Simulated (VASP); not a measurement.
Pt₃Ti (L1_2) is relaxed at rising pressure, each step from the one before. Symmetry mostly holds the structure type, and other phases were not tried. The k-mesh is the same at every pressure.

Given:

```
Pt3Ti
1.0
    3.89787     0.00000     0.00000
    0.00000     3.89787     0.00000
    0.00000     0.00000     3.89787
Ti Pt
1 3
Direct
  0.00000   0.00000   0.00000
  0.00000   0.50000   0.50000
  0.50000   0.00000   0.50000
  0.50000   0.50000   0.00000
```

Method: PBEsol GGA, VASP's PBE PAW potentials (set 64) (plane waves; VASP). Settings: 500 eV cut-off, 8×8×8 Γ-centred mesh, first-order Methfessel-Paxton smearing of 0.10 eV, potentials Ti_sv Pt.

Unless said otherwise, spin-orbit coupling is left out, though it shifts the bands of the heavy elements here.

```tsv
P (GPa)	V (Å³/atom)	H − H(0) (eV/atom)	space group	gap on the mesh (eV)	k-mesh
0	14.81	0.000	Pm-3m	0.00	8×8×8
5	14.55	0.458	Pm-3m	0.00	8×8×8
10	14.31	0.908	Pm-3m	0.00	8×8×8
20	13.89	1.788	Pm-3m	0.00	8×8×8
30	13.54	2.644	Pm-3m	0.00	8×8×8
45	13.09	3.890	Pm-3m	0.00	8×8×8
```

Pressures at which the relaxation failed are left out.
